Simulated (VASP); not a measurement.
Computed with HSE06 screened hybrid, VASP's PBE PAW potentials (set 64) (plane waves; VASP 6.6.1).

VASP ran on this input.

**INCAR**
```
! general
SYSTEM   = Al35N36
PREC     = Normal
ENCUT    = 400   ! plane-wave cut-off (eV)
LREAL    = Auto   ! projection in real space or not
LASPH    = .TRUE.   ! aspherical one-centre terms
ISYM     = 0
NELECT   = 286.0

! electronic loop
EDIFF    = 1E-5   ! SCF stop (eV)
NELM     = 50
NELMIN   = 4
ALGO     = Normal

! smearing
ISMEAR   = 0   ! Gaussian
SIGMA    = 0.05   ! width (eV)

! functional
GGA      = PE
LHFCALC  = .TRUE.
AEXX     = 0.25
HFSCREEN = 0.2   ! 1/Angstrom
PRECFOCK = Fast

! spin
ISPIN    = 2   ! spin-polarised
MAGMOM   = 71*0.0282
NUPDOWN  = 2

! ions
ISIF     = 0

! output
LWAVE    = .FALSE.
LCHARG   = .FALSE.
LORBIT   = 10
```

**KPOINTS**
```
Automatic mesh
0
Gamma
1 1 1
0 0 0
```

POSCAR:
```
Al35N36
1
    4.6932676572    -8.1289780182     0.0000000000
    4.6932676572     8.1289780182     0.0000000000
    0.0000000000     0.0000000000    10.0192026154
Al N
35 36
Direct
  0.2219214676   0.1109158623   0.2497855336
  0.1096678343   0.2209690916   0.0000023300
  0.2221684093   0.1113166034   0.7501291822
  0.1125468719   0.2217742336   0.5016971471
  0.2230686222   0.4447510171   0.2451370797
  0.1097031693   0.5550684529   0.9999594108
  0.2244624231   0.4453791345   0.7512520420
  0.1125708459   0.5571875901   0.5016965982
  0.2219801408   0.7774727104   0.2497564169
  0.1107850931   0.8885503150   0.0000618615
  0.2221794099   0.7772497943   0.7500842996
  0.1108239319   0.8885607666   0.5003824576
  0.5543554037   0.1103955872   0.2505617293
  0.4443153827   0.2210266300   0.9999124394
  0.5552472641   0.1108771925   0.7496677780
  0.4422443058   0.2218648568   0.5016185721
  0.5547389646   0.4448316294   0.2450227258
  0.4441500703   0.5553013811   0.9867747096
  0.5539996741   0.4453877862   0.7511823242
  0.5547204100   0.7763369938   0.2451486372
  0.4443084312   0.8897364067   0.9999349963
  0.5540098021   0.7749908133   0.7512712248
  0.4422526943   0.8868550643   0.5016623973
  0.8889852780   0.1104292176   0.2505567133
  0.7774564142   0.2219496857   0.0000841942
  0.8886687228   0.1108737638   0.7496777836
  0.7774975253   0.2218949992   0.4996181924
  0.8890167265   0.4449996072   0.2504772279
  0.7784430628   0.5550932015   0.9998825776
  0.8885749773   0.4440964123   0.7496679848
  0.7777335741   0.5572520820   0.5016231820
  0.8884999318   0.7775014208   0.2497825445
  0.7784981633   0.8897420099   0.9999322417
  0.8881761586   0.7772700408   0.7500944040
  0.7776684707   0.8868726423   0.5016679742
  0.2214764873   0.1099742925   0.4416664448
  0.1099567800   0.2195996202   0.1899467041
  0.2216608631   0.1103394010   0.9408487372
  0.1106508374   0.2215206173   0.6918002087
  0.1959135784   0.4312313012   0.4314539141
  0.1100131423   0.5568503638   0.1899460624
  0.2155006711   0.4409253080   0.9444788840
  0.1106007389   0.5554706072   0.6918403576
  0.2215924958   0.7779048825   0.4415989338
  0.1108154889   0.8885847821   0.1915538803
  0.2217123604   0.7777075198   0.9408082075
  0.1108487237   0.8885824134   0.6914590366
  0.5548802880   0.1106177397   0.4418772743
  0.4425848671   0.2196256357   0.1898848231
  0.5557146199   0.1110584332   0.9406997834
  0.4439411228   0.2215320593   0.6917523347
  0.5683402709   0.4311041256   0.4312600583
  0.4441435085   0.5553117299   0.1850885986
  0.5584849305   0.4410155276   0.9444090383
  0.4442021209   0.5553373382   0.7237708978
  0.5683012061   0.8036498403   0.4313101852
  0.4426202748   0.8894204322   0.1899241884
  0.5585102774   0.7839211851   0.9444924054
  0.4439891517   0.8888925801   0.6918091218
  0.8888046502   0.1107125190   0.4418226446
  0.7774412309   0.2219245274   0.1920701379
  0.8883300874   0.1110623970   0.9406869953
  0.7774401675   0.2218915109   0.6908905540
  0.8887904344   0.4444937084   0.4418547973
  0.7799230891   0.5569035721   0.1898504109
  0.8883705327   0.4436970383   0.9407025775
  0.7779073336   0.5554553249   0.6918015358
  0.8894068740   0.7779475749   0.4416193098
  0.7798691130   0.8894662820   0.1898945567
  0.8890785697   0.7777075565   0.9408071722
  0.7779334840   0.8888492567   0.6918043144
```

POTCAR, in this order: Al N (PBE.64 set). Program: vasp_gam. Read from the step before: WAVECAR.

The cell is charged, with a uniform compensating background. The supercell is sampled at Γ alone, which is coarse: total energies, pressure and levels can be off, energies of defects by several tenths of an eV.

Problem. Estimate the energy per atom (σ→0).

Solution. 
```yaml
energy per atom (σ→0): -8.543 eV/atom
```

File OSZICAR:
```
...
DAV:   4    -0.606582832890E+03    0.71860E-02   -0.42601E-03   808   0.150E-01    0.124E+01
DAV:   5    -0.606580249059E+03    0.25838E-02   -0.13698E-03   808   0.850E-02    0.726E+00
DAV:   6    -0.606579423840E+03    0.82522E-03   -0.37574E-04   808   0.489E-02    0.422E+00
DAV:   7    -0.606579141314E+03    0.28253E-03   -0.94916E-05   824   0.313E-02    0.243E+00
DAV:   8    -0.606579056086E+03    0.85228E-04   -0.63311E-05   804   0.228E-02    0.138E+00
DAV:   9    -0.606579032378E+03    0.23708E-04   -0.14636E-05   500   0.113E-02    0.804E-01
DAV:  10    -0.606579026342E+03    0.60363E-05   -0.63193E-06   436   0.760E-03
   1 F= -.60657903E+03 E0= -.60657903E+03  d E =-.524278E-14  mag=     2.0000
```

The cell is a supercell with a defect, built from AlN (wurtzite): vac_Al, charge -1. The cell's shape comes from a PBE relaxation.
